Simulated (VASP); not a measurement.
These are PBE GGA, VASP's PBE PAW potentials (set 64) (plane waves; VASP) values and carry that method's errors.

VASP input:

**POSCAR**
```
Ga36HN35
9.7351910
  1.0000000367   0.0000000000   0.0000000000
 -0.5000000183   0.8660253087   0.0000000000
  0.0000000000   0.0000000000   1.0846795582
Ga N H
36 35 1
Cartesian
  0.1647999444   0.0954503478   0.2692697876
 -0.0015218260   0.1914658603   0.5440886574
  0.1645974398   0.0953045977   0.8141661352
 -0.0004509832   0.1921889197   1.0841394377
 -0.0015433232   0.3835037656   0.2692628047
 -0.1667630940   0.4820981111   0.5426651962
 -0.0017395529   0.3835907082   0.8141584426
 -0.1667221459   0.4815092222   1.0841649137
 -0.1667406296   0.6733841500   0.2699772513
 -0.3324800492   0.7691752007   0.5427102224
 -0.1667620793   0.6734485047   0.8140569890
 -0.3329796087   0.7695633202   1.0841968158
  0.5016874410   0.0953003723   0.2693159585
  0.3334129138   0.1762845242   0.5492710365
  0.5016694295   0.0952417691   0.8141859377
  0.3332568486   0.1892438552   1.0808470481
  0.3333174311   0.3846484887   0.2339835935
  0.1529642465   0.4889353940   0.5491686502
  0.3332928486   0.3847719206   0.8158965758
  0.1639149147   0.4825721631   1.0807963785
  0.1669176120   0.6750598444   0.2692658610
 -0.0009040192   0.7690997358   0.5427722667
  0.1669000085   0.6753135098   0.8141206874
 -0.0004087614   0.7694962109   1.0841929820
  0.8332084272   0.0959750175   0.2701175054
  0.6681615197   0.1914851885   0.5440885642
  0.8331256705   0.0960269525   0.8143014182
  0.6669732422   0.1921655249   1.0842082334
  0.6680565201   0.3834941039   0.2692749187
  0.5135156975   0.4889143246   0.5490929615
  0.6681455552   0.3835789139   0.8141729652
  0.5026330033   0.4825912568   1.0809038334
  0.4996797670   0.6752130391   0.2693064234
  0.3332547908   0.7714743338   0.5439631818
  0.4997149647   0.6753738755   0.8141233461
  0.3333085430   0.7701885057   1.0841362139
  0.1662708962   0.0975027149   0.4742779867
 -0.0001981657   0.1922362837   0.2037228070
  0.1662083933   0.0958271054   1.0173136249
 -0.0003911971   0.1922237444   0.7466087574
  0.0009023021   0.3837542165   0.4742805229
 -0.1667538278   0.4809495502   0.2040119846
 -0.0005714232   0.3846802936   1.0172771183
 -0.1667796919   0.4811106079   0.7456537425
 -0.1667025988   0.6734706593   0.4744122455
 -0.3333837173   0.7696942320   0.2040198392
 -0.1667236636   0.6735142205   1.0175165024
 -0.3333173597   0.7696565102   0.7456733337
  0.5004564780   0.0973920288   0.4743070179
  0.3332518738   0.1901537787   0.2039753255
  0.5002668539   0.0957868029   1.0173200656
  0.3331778425   0.1927451930   0.7477475623
  0.1648505317   0.4818579486   0.2039408073
  0.3333009201   0.3847998494   1.0207902022
  0.1669901575   0.4806749407   0.7476650333
  0.1679543877   0.6731499887   0.4742565100
 -0.0000397767   0.7695549231   0.2040062597
  0.1665282169   0.6739687437   1.0172707114
 -0.0001357915   0.7695608868   0.7457133664
  0.8333257737   0.0961522021   0.4745200191
  0.6666196405   0.1921993035   0.2037310491
  0.8332743356   0.0961431299   1.0176864917
  0.6666722469   0.1921887491   0.7466269180
  0.6656585222   0.3837562991   0.4742760896
  0.5017353691   0.4819825526   0.2039835503
  0.6670843059   0.3846506046   1.0173207684
  0.4995295214   0.4807671204   0.7476455763
  0.4986087913   0.6731989057   0.4742828064
  0.3332556980   0.7696345619   0.2037567490
  0.5000693319   0.6740057410   1.0172948200
  0.3332698123   0.7698419208   0.7465051525
  0.3337059624   0.3852799270   0.4955142087
```

**INCAR**
```
LCHARG  =  .FALSE.
LMAXMIX  =  4   # l cut-off of mixed one-centre charges
EDIFF  =  1E-6   # SCF stop (eV)
SYSTEM  =  Ga36HN35
LREAL  =  Auto   # projection in real space or not
LHYPERFINE  =  .TRUE.
LASPH  =  .TRUE.   # aspherical one-centre terms
NELECT  =  283.0
NELMIN  =  4
ISMEAR  =  0
LORBIT  =  11   # lm-projected
NUPDOWN  =  1
PREC  =  Normal
NELM  =  100
ALGO  =  Fast   # Davidson, then RMM-DIIS
SIGMA  =  0.05   # width (eV)
LWAVE  =  .TRUE.
ENCUT  =  400
ISPIN  =  2   # spin-polarised
ISYM  =  0
GGA  =  PE   # PBE
```

File KPOINTS:
```
K-points
0
gamma
  1 1 1
```

POTCAR, in this order: Ga N H (PBE.64 set). Program: vasp_gam. Read from the step before: WAVECAR. The INCAR's line for the spin-polarised start is left out here.

What VASP printed:

File OSZICAR:
```
       N       E                     dE             d eps       ncg     rms          rms(c)
DAV:   1    -0.429532448742E+03   -0.42953E+03   -0.28354E-06   684   0.428E-03    0.124E-03
RMM:   2    -0.429532448675E+03    0.66942E-07   -0.47380E-07   387   0.161E-03    0.662E-04
RMM:   3    -0.429532448659E+03    0.16151E-07   -0.24722E-07   350   0.875E-04    0.379E-04
RMM:   4    -0.429532448659E+03   -0.16735E-09   -0.46836E-08   168   0.486E-04
   1 F= -.42953245E+03 E0= -.42953245E+03  d E =-.294492E-14  mag=     1.0000
```

**OUTCAR**
```
------------------------ aborting loop because EDIFF is reached ----------------------------------------
  FORCE on cell =-STRESS in cart. coord.  units (eV):
  Direction    XX          YY          ZZ          XY          YZ          ZX
  --------------------------------------------------------------------------------------
  Total       -8.0314367     -8.1975934    -13.3392352     -0.1285286     -0.0396119     -0.0150570
  in kB      -14.8469874    -15.1541461    -24.6590321     -0.2375992     -0.0732270     -0.0278345
  external PRESSURE =     -18.2200552 kB  Pullay stress =       0.0000000 kB
  volume of cell :      866.69
      direct lattice vectors                 reciprocal lattice vectors
     9.735191357  0.000000000  0.000000000     0.102720117  0.059305496  0.000000000
    -4.867595678  8.430921791  0.000000000     0.000000000  0.118610992  0.000000000
     0.000000000  0.000000000 10.559562673     0.000000000  0.000000000  0.094700892
 POSITION                                       TOTAL-FORCE (eV/Angst)
 -----------------------------------------------------------------------------------
      1.60436      0.92923      2.62139         0.001795     -0.000654      0.002289
     -0.01482      1.86396      5.29681        -0.000140      0.001124     -0.005943
      1.60239      0.92781      7.92606         0.000846      0.001892     -0.001608
     -0.00439      1.87100     10.55430         0.001186     -0.003006      0.018628
     -0.01502      3.73348      2.62132         0.001913     -0.000673      0.000527
     -1.62347      4.69332      5.28295         0.003788      0.002419     -0.003897
     -0.01693      3.73433      7.92599        -0.001460     -0.002926     -0.002960
     -1.62307      4.68758     10.55455         0.001085      0.000843      0.021366
     -1.62325      6.55552      2.62828         0.000090      0.000190     -0.003869
     -3.23676      7.48807      5.28339        -0.001877      0.001199     -0.005963
     -1.62346      6.55615      7.92500         0.002122      0.001966     -0.008034
     -3.24162      7.49185     10.55486        -0.006976     -0.009224      0.008907
      4.88402      0.92777      2.62184        -0.004304      0.000342     -0.000812
      3.24584      1.71616      5.34726        -0.005254     -0.003164      0.006248
      4.88385      0.92720      7.92626        -0.001393      0.004074      0.001457
      3.24432      1.84233     10.52225         0.002448      0.001909      0.001477
      3.24491      3.74463      2.27787        -0.001776     -0.004531     -0.008507
      1.48914      4.75988      5.34626        -0.008229      0.002416      0.002474
      3.24467      3.74583      7.94291         0.001552      0.004470     -0.012159
      1.59574      4.69793     10.52176         0.002476     -0.001970      0.001745
      1.62497      6.57184      2.62135        -0.002309     -0.000060     -0.000938
     -0.00880      7.48733      5.28399        -0.005007     -0.001076     -0.004883
      1.62480      6.57431      7.92562        -0.005191     -0.000290      0.003213
     -0.00398      7.49119     10.55483         0.001547      0.004403      0.007636
      8.11144      0.93434      2.62965         0.004151      0.000607     -0.000686
      6.50468      1.86414      5.29681        -0.001937     -0.002212     -0.002235
      8.11064      0.93484      7.92738         0.007054      0.003366      0.004326
      6.49311      1.87077     10.55497         0.002096      0.003324     -0.029128
      6.50366      3.73339      2.62144         0.000755      0.004594     -0.003026
      4.99917      4.75967      5.34552         0.010773     -0.003311      0.006564
      6.50452      3.73421      7.92613        -0.000521      0.000026      0.000789
      4.89323      4.69812     10.52281        -0.002162      0.001010     -0.005647
      4.86448      6.57333      2.62175         0.002949      0.003139     -0.008370
      3.24430      7.51045      5.29559         0.000300     -0.001342     -0.000189
      4.86482      6.57489      7.92565         0.000561      0.000873      0.004689
      3.24482      7.49793     10.55427        -0.004249     -0.004560      0.027346
      1.61868      0.94921      4.61719        -0.001347      0.000527     -0.000535
     -0.00193      1.87146      1.98328        -0.003929     -0.002794     -0.001203
      1.61807      0.93290      9.90374         0.000464      0.001421     -0.002424
     -0.00381      1.87133      7.26838         0.002220     -0.001729      0.001984
      0.00878      3.73592      4.61721         0.003233      0.002515     -0.001502
     -1.62338      4.68214      1.98610         0.001098     -0.001809     -0.006029
     -0.00556      3.74494      9.90339         0.004483      0.001112      0.001718
     -1.62363      4.68370      7.25908        -0.001791     -0.002348      0.001971
     -1.62288      6.55637      4.61849        -0.001299      0.003617     -0.008036
     -3.24555      7.49312      1.98617        -0.003740     -0.004048     -0.002717
     -1.62309      6.55679      9.90572         0.000432     -0.000666      0.002467
     -3.24491      7.49275      7.25927        -0.004432     -0.001219      0.000200
      4.87204      0.94813      4.61747         0.001618      0.000774     -0.003259
      3.24427      1.85118      1.98574         0.004101      0.002205     -0.002433
      4.87019      0.93250      9.90381         0.004781      0.001277      0.001163
      3.24355      1.87641      7.27947         0.002140     -0.001002     -0.002004
      1.60485      4.69098      1.98540        -0.001181      0.000460     -0.004014
      3.24475      3.74610      9.93759        -0.002213      0.000160      0.002182
      1.62568      4.67946      7.27866        -0.002253      0.003629      0.003317
      1.63507      6.55324      4.61698         0.006329     -0.002392     -0.001373
     -0.00039      7.49176      1.98604         0.003505      0.000872     -0.001304
      1.62118      6.56121      9.90332         0.000781     -0.002348      0.001612
     -0.00132      7.49182      7.25966         0.002832      0.001284      0.000132
      8.11259      0.93606      4.61954        -0.003951     -0.001755      0.003056
      6.48967      1.87110      1.98336         0.004160      0.000328      0.004383
      8.11208      0.93597      9.90737        -0.004505      0.002382     -0.000615
      6.49018      1.87099      7.26856         0.000382      0.002685     -0.001150
      6.48031      3.73594      4.61717        -0.005542     -0.000576     -0.001341
      4.88449      4.69219      1.98582        -0.000696     -0.001513     -0.001251
      6.49419      3.74465      9.90381        -0.002440      0.004656      0.000521
      4.86302      4.68036      7.27847         0.000962     -0.001176      0.001686
      4.85405      6.55372      4.61723        -0.003087     -0.004004     -0.002473
      3.24431      7.49254      1.98361         0.001674      0.003393     -0.002340
      4.86827      6.56157      9.90356         0.003714     -0.006551     -0.000066
      3.24445      7.49456      7.26737        -0.000334     -0.001037      0.003712
      3.24869      3.75077      4.82393        -0.002872     -0.001518      0.005135
 -----------------------------------------------------------------------------------
    total drift:                                0.007102     -0.012327      0.100766
  FREE ENERGIE OF THE ION-ELECTRON SYSTEM (eV)
  ---------------------------------------------------
  free  energy   TOTEN  =      -429.5324486591 eV

  energy  without entropy=     -429.5324486591  energy(sigma->0) =     -429.53244866

 total charge

# of ion       s       p       d       tot
------------------------------------------
    1        0.991   1.342   0.360   2.692
    2        0.992   1.338   0.357   2.687
    3        0.992   1.339   0.357   2.688
    4        0.990   1.340   0.357   2.687
    5        0.991   1.342   0.360   2.692
    6        0.995   1.324   0.346   2.666
    7        0.992   1.339   0.357   2.688
    8        0.991   1.341   0.358   2.690
    9        0.990   1.341   0.358   2.689
   10        0.995   1.324   0.346   2.665
   11        0.990   1.334   0.355   2.680
   12        0.991   1.341   0.358   2.690
...
```
(Selected blocks of OUTCAR.)

At this cut-off the stress carries a Pulay error, which pulls relaxed volumes low. The cell is charged, with a uniform compensating background.  The supercell is sampled at Γ alone, which is coarse: total energies, pressure and levels can be off, energies of defects by several tenths of an eV. The run has a spin-polarised start.

The cell is a supercell of wurtzite GaN with a defect, hydrogen on a nitrogen site: H_N2, charge +1. The unpaired electron is spread over the whole cell, not held at the defect.
